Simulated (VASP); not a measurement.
# TiAs (zincblende type) (F-43m) in VASP: notebook

Runs on TiAs (zincblende type). Level: PBE. Tasks: single point.

Program: VASP 6.6.1. These are calculated values, not measurements. Logs are shortened: lines on timing, memory, paths and dates and some standing lists are left out, and cuts for length are marked.

**1. The cell of the first run**

Symmetry: F-43m, No. 216, cubic system. Conventional cell: a = 5.714 Å, b = 5.714 Å, c = 5.714 Å, α = 90.00°, β = 90.00°, γ = 90.00°. Ti (site symmetry -43m) has 4 As at 2.47 Å within 3.3 Å. Within 3.3 Å of As (site symmetry -43m) lie 4 Ti at 2.47 Å.

**2. Single point, PBE (23.32 Å³/atom)**

File INCAR:

```
ALGO = Normal
EDIFF = 1E-6
ENCUT = 500
GGA = PE
GGA_COMPAT = F
ISIF = 2
ISMEAR = -1
LASPH = T
LCHARG = T
LELF = T
LREAL = F
LVHAR = T
LWAVE = F
NBANDS = 16
NELM = 120
PREC = Accurate
SIGMA = 0.03
```

File KPOINTS:

```
k-points
0
Gamma
  12 12 12
```

File POSCAR:

```
TiAs
1.0
    0.0000000000      2.8570859551      2.8570859551
    2.8570859551      0.0000000000      2.8570859551
    2.8570859551      2.8570859551      0.0000000000
Ti As
1 1
Direct
    0.0000000000      0.0000000000      0.0000000000
    0.2500000000      0.2500000000      0.2500000000
```

Potentials or basis: VASP PAW PBE potentials, release 64 (Ti_sv, As).

The run is started by

```
> cat potpaw_PBE.64/Ti_sv/POTCAR potpaw_PBE.64/As/POTCAR > POTCAR
> mpirun -np 1 vasp_std > vasp.out
```

OUTCAR:

```text
EDIFF = 1E-6
   ENCUT = 500
   GGA = PE
   ISIF = 2
   ISMEAR = -1
   LASPH = T
   LREAL = F
   NELM = 120
   PREC = Accurate

 ion  position               nearest neighbor table
   1  0.000  0.000  0.000-   2 2.47   2 2.47   2 2.47   2 2.47
   2  0.250  0.250  0.250-   1 2.47   1 2.47   1 2.47   1 2.47

  LATTYP: Found a face centered cubic cell.
 ALAT       =     5.7141719102

  Lattice vectors:

 A1 = (   0.0000000000,   2.8570859551,   2.8570859551)
 A2 = (   2.8570859551,   0.0000000000,   2.8570859551)
 A3 = (   2.8570859551,   2.8570859551,   0.0000000000)

Analysis of symmetry for initial positions (statically):
=====================================================================
 Subroutine PRICEL returns:
 Original cell was already a primitive cell.

 Routine SETGRP: Setting up the symmetry group for a
 face centered cubic supercell.

 Subroutine GETGRP returns: Found 24 space group operations
 (whereof 24 operations were pure point group operations)
 out of a pool of 48 trial point group operations.

The static configuration has the point symmetry T_d .

Analysis of symmetry for dynamics (positions and initial velocities):
=====================================================================
 Subroutine PRICEL returns:
 Original cell was already a primitive cell.

 Routine SETGRP: Setting up the symmetry group for a
 face centered cubic supercell.

 Subroutine GETGRP returns: Found 24 space group operations
 (whereof 24 operations were pure point group operations)
 out of a pool of 48 trial point group operations.

The dynamic configuration has the point symmetry T_d .

 Subroutine INISYM returns: Found 24 space group operations
 (whereof 24 operations are pure point group operations),
 and found     1 'primitive' translations

----------------------------------------------------------------------------------------

                                     Primitive cell

  volume of cell :      46.6444

  direct lattice vectors                    reciprocal lattice vectors
     0.000000000  2.857085955  2.857085955    -0.175003485  0.175003485  0.175003485
     2.857085955  0.000000000  2.857085955     0.175003485 -0.175003485  0.175003485
     2.857085955  2.857085955  0.000000000     0.175003485  0.175003485 -0.175003485

  length of vectors
     4.040529707  4.040529707  4.040529707     0.303114928  0.303114928  0.303114928

  position of ions in fractional coordinates (direct lattice)
     0.000000000  0.000000000  0.000000000
     0.250000000  0.250000000  0.250000000

  ion indices of the primitive-cell ions
   primitive index   ion index
                 1           1
                 2           2

----------------------------------------------------------------------------------------

 KPOINTS: k-points

Automatic generation of k-mesh.
 Grid dimensions read from file:
 generate k-points for:   12   12   12

 Generating k-lattice:

  Cartesian coordinates                     Fractional coordinates (reciprocal lattice)
    -0.014583624  0.014583624  0.014583624     0.083333333  0.000000000  0.000000000
     0.014583624 -0.014583624  0.014583624     0.000000000  0.083333333  0.000000000
     0.014583624  0.014583624 -0.014583624     0.000000000  0.000000000  0.083333333

  Length of vectors
     0.025259577  0.025259577  0.025259577

  Shift w.r.t. Gamma in fractional coordinates (k-lattice)
     0.000000000  0.000000000  0.000000000

 Subroutine IBZKPT returns following result:
 ===========================================

 Found     72 irreducible k-points:

 Following reciprocal coordinates:
            Coordinates               Weight
  0.000000  0.000000  0.000000      1.000000
  0.083333  0.000000  0.000000      8.000000
  0.166667  0.000000  0.000000      8.000000
  0.250000  0.000000  0.000000      8.000000
  0.333333  0.000000  0.000000      8.000000
  0.416667  0.000000  0.000000      8.000000
[... 16 lines left out ...]
  0.500000  0.166667  0.000000     24.000000
 -0.416667  0.166667  0.000000     24.000000
 [... further k-points ...]
   k-points           NKPTS =     72   k-points in BZ     NKDIM =     72   number of bands    NBANDS=     16
   number of dos      NEDOS =    301   number of ions     NIONS =      2
   total plane-waves  NPLWV =  27000
   dimension x,y,z NGX =    30 NGY =   30 NGZ =   30
   dimension x,y,z NGXF=    60 NGYF=   60 NGZF=   60
   ions per type =               1   1
   NGX,Y,Z   is equivalent  to a cutoff of  12.34, 12.34, 12.34 a.u.
   NGXF,Y,Z  is equivalent  to a cutoff of  24.69, 24.69, 24.69 a.u.
 SYSTEM =  unknown system
   PREC   = accura    normal or accurate (medium, high low for compatibility)
   ISTART =      0    job   : 0-new  1-cont  2-samecut
   ICHARG =      2    charge: 1-file 2-atom 10-const
   ISPIN  =      1    spin polarized calculation?
   LNONCOLLINEAR =      F non collinear calculations
   LSORBIT =      F    spin-orbit coupling
   LASPH  =      T    aspherical Exc in radial PAW
   ENCUT  =  500.0 eV  36.75 Ry    6.06 a.u.   7.37  7.37  7.37*2*pi/ulx,y,z
   NELM   =    120;   NELMIN=  2; NELMDL= -5     # of ELM steps
   EDIFF  = 0.1E-05   stopping-criterion for ELM
   LREAL  =      F    real-space projection
   EDIFFG = 0.1E-04   stopping-criterion for IOM
   NSW    =      0    number of steps for IOM
   IBRION =     -1    ionic relax: 0-MD 1-quasi-New 2-CG
   NFREE  =      0    steps in history (QN), initial steepest desc. (CG)
   ISIF   =      2    stress and relaxation
   ISYM   =      2    0-nonsym 1-usesym 2-fastsym
   POTIM  = 0.5000    time-step for ionic-motion
   TEBEG  =    0.0;   TEEND  =   0.0 temperature during run
   PSTRESS=    0.0 pullay stress
   NELECT =      17.0000    total number of electrons
   NUPDOWN=      -1.0000    fix difference up-down
   EMIN   =  10.00;   EMAX   =-10.00  energy-range for DOS
   EFERMI =   0.00;   METHOD = LEGACY
   ISMEAR =    -1;   SIGMA  =   0.03  broadening in eV -4-tet -1-fermi 0-gaus
   EFERMI_NEDOS =   21; number of points for ismear=-14 and -15
   IALGO  =     38    algorithm
   IMIX   =      4    mixing-type and parameters
     AMIX     =   0.40;   BMIX     =  1.00
     AMIX_MAG =   1.60;   BMIX_MAG =  1.00
  volume/ion in A,a.u.               =      23.32       157.39
  Fermi-wavevector in a.u.,A,eV,Ry     =   1.169386  2.209819 18.605467  1.367463
  Thomas-Fermi vector in A             =   2.305859
   LORBIT       =      0    0 simple, 1 ext, 2 COOP (PROOUT), +10 PAW based schemes
   GGA     = PE    functional components
   LHFCALC =     F    Hartree Fock is set to
   AEXX    =    0.0000 exact exchange contribution
   IVDW    =     0    specifies the selected vdW correction
   LEPSILON=     F    determine dielectric tensor
   LRPA    =     F    only Hartree local field effects (RPA)
 non-spin polarized calculation
  energy-cutoff  :      500.00
  volume of cell :       46.64
 maximum number of plane-waves:      1243
 NGX is ok and might be reduce to    30
   NGX = 15   NGY = 15   NGZ = 15

 number of electron      16.9999994 magnetization

 Free energy of the ion-electron system (eV)
  ---------------------------------------------------
  ext. energy  EPLUGINS =         0.00000000
  ---------------------------------------------------
  free energy    TOTEN  =       -13.06805813 eV

  energy without entropy =      -13.06218839  energy(sigma->0) =      -13.06512326

 E-fermi :   4.8230     XC(G=0):  -9.6159

 val. band max:        4.8062270766   @ k =   0.3333   0.1667   0.0000
 cond. band min:       4.8325324978   @ k =  -0.2500   0.3333   0.0833
 fundamental gap:      0.0263054212
 Fermi energy:         4.8230050784

 k-point     1 :       0.0000    0.0000    0.0000
  band No.  band energies     occupation
      1     -52.7651      2.00000
      2     -29.0210      2.00000
      3     -29.0210      2.00000
      4     -29.0210      2.00000
      5      -6.7354      2.00000
      6       2.2653      2.00000
[... 8 lines left out ...]
     15      12.3032      0.00000
     16      12.3032      0.00000

 k-point     2 :       0.0833    0.0000    0.0000
  band No.  band energies     occupation
      1     -52.7649      2.00000
      2     -29.0231      2.00000
      3     -29.0213      2.00000
      4     -29.0213      2.00000
      5      -6.6797      2.00000
      6       2.1252      2.00000
[... 8 lines left out ...]
     15      12.2852      0.00000
     16      12.4499      0.00000

 k-point     3 :       0.1667    0.0000    0.0000
  band No.  band energies     occupation
      1     -52.7645      2.00000
      2     -29.0289      2.00000
      3     -29.0222      2.00000
      4     -29.0222      2.00000
      5      -6.5223      2.00000
      6       1.7788      2.00000
[... 8 lines left out ...]
     15      12.2255      0.00000
     16      12.7744      0.00000

 k-point     4 :       0.2500    0.0000    0.0000
  band No.  band energies     occupation
      1     -52.7640      2.00000
      2     -29.0369      2.00000
      3     -29.0234      2.00000
      4     -29.0234      2.00000
      5      -6.2935      2.00000
      6       1.3625      2.00000
[... 8 lines left out ...]
     15      12.3128      0.00000
     16      13.0206      0.00000

 k-point     5 :       0.3333    0.0000    0.0000
  band No.  band energies     occupation
      1     -52.7634      2.00000
      2     -29.0449      2.00000
      3     -29.0246      2.00000
      4     -29.0246      2.00000
      5      -6.0456      2.00000
      6       0.9847      2.00000
[... 8 lines left out ...]
     15      12.7460      0.00000
     16      13.0645      0.00000

 k-point     6 :       0.4167    0.0000    0.0000
  band No.  band energies     occupation
      1     -52.7631      2.00000
      2     -29.0507      2.00000
      3     -29.0255      2.00000
      4     -29.0255      2.00000
      5      -5.8492      2.00000
      6       0.7209      2.00000
[... 8 lines left out ...]
     15      13.0220      0.00000
     16      13.0220      0.00000
[... 267 lines left out ...]
 k-point    21 :       0.3333    0.1667    0.0000
  band No.  band energies     occupation
      1     -52.7635      2.00000
      2     -29.0409      2.00000
      3     -29.0267      2.00000
      4     -29.0265      2.00000
      5      -6.0588      2.00000
      6       1.1504      2.00000
[... 8 lines left out ...]
     15      12.1176      0.00000
     16      12.9483      0.00000

 k-point    22 :       0.4167    0.1667    0.0000
  band No.  band energies     occupation
      1     -52.7630      2.00000
      2     -29.0468      2.00000
      3     -29.0285      2.00000
      4     -29.0274      2.00000
      5      -5.8449      2.00000
      6       0.9529      2.00000
[... 8 lines left out ...]
     15      12.4301      0.00000
     16      13.3759      0.00000

 k-point    23 :       0.5000    0.1667    0.0000
  band No.  band energies     occupation
      1     -52.7628      2.00000
      2     -29.0503      2.00000
      3     -29.0301      2.00000
      4     -29.0275      2.00000
      5      -5.7029      2.00000
      6       0.8612      2.00000
[... 8 lines left out ...]
     15      12.4937      0.00000
     16      13.6782      0.00000

 k-point    24 :      -0.4167    0.1667    0.0000
  band No.  band energies     occupation
      1     -52.7627      2.00000
      2     -29.0506      2.00000
      3     -29.0311      2.00000
      4     -29.0270      2.00000
      5      -5.6836      2.00000
      6       0.8797      2.00000
[... 8 lines left out ...]
     15      12.4594      0.00000
     16      13.5295      0.00000

 [... further k-points ...]
[... 5 lines left out ...]
  --------------------------------------------------------------------------------------
  -------------------------------------------------------------------------------------
  Total        0.6303628      0.6303628      0.6303628     -0.0000000     -0.0000000     -0.0000000
  in kB       21.6521598     21.6521598     21.6521598     -0.0000000     -0.0000000     -0.0000000
  external PRESSURE =      21.6521598 kB  Pullay stress =       0.0000000 kB

 VOLUME and BASIS-vectors are now :
 -----------------------------------------------------------------------------
  energy-cutoff  :      500.00
  volume of cell :       46.64
      direct lattice vectors                 reciprocal lattice vectors
     0.000000000  2.857085955  2.857085955    -0.175003485  0.175003485  0.175003485
     2.857085955  0.000000000  2.857085955     0.175003485 -0.175003485  0.175003485
     2.857085955  2.857085955  0.000000000     0.175003485  0.175003485 -0.175003485

 POSITION                                       TOTAL-FORCE (eV/Angst)
 -----------------------------------------------------------------------------------
      0.00000      0.00000      0.00000        -0.000000      0.000000     -0.000000
      1.42854      1.42854      1.42854         0.000000     -0.000000      0.000000
 -----------------------------------------------------------------------------------
    total drift:                                0.000000      0.000000      0.000000

  FREE ENERGIE OF THE ION-ELECTRON SYSTEM (eV)
  ---------------------------------------------------
  free  energy   TOTEN  =       -13.0680581320 eV

  energy  without entropy=      -13.0621883936  energy(sigma->0) =      -13.06512326
```

It took 65 s on 1 thread of Intel Xeon 8481C, shared host; peak memory 0.2 GiB.

What came out:

| Property | Result |
| --- | --- |
| Free energy | -13.0681 eV |
| Pressure | 2.2 GPa |
| Band gap on the k mesh | zero (an odd number of electrons rules out a gap without spin polarisation) |

Levels at points of the mesh, in eV from the Fermi level:
| k point | band 4 | band 5 | band 6 | band 7 | band 8 | band 9 | band 10 | band 11 | band 12 | band 13 |
| --- | --- | --- | --- | --- | --- | --- | --- | --- | --- | --- |
| (0.00, 0.00, 0.00) | -33.84 | -11.56 | -2.56 | -2.56 | -2.56 | 0.41 | 0.41 | 2.98 | 4.67 | 4.67 |
| (0.50, 0.00, 0.00) | -33.85 | -10.60 | -4.20 | -2.28 | -2.28 | 0.61 | 0.61 | 0.73 | 2.88 | 2.88 |
| (0.50, 0.50, 0.00) | -33.86 | -10.28 | -4.26 | -1.84 | -1.84 | -0.61 | 0.88 | 0.92 | 1.24 | 1.24 |

Caveat: an odd number of electrons without spin polarisation forces a metal; a magnetic or distorted state may lie lower.

(Part 1 of 2 ends here.)

The gap in the log of VASP goes by the Fermi energy; the results here count the filled bands.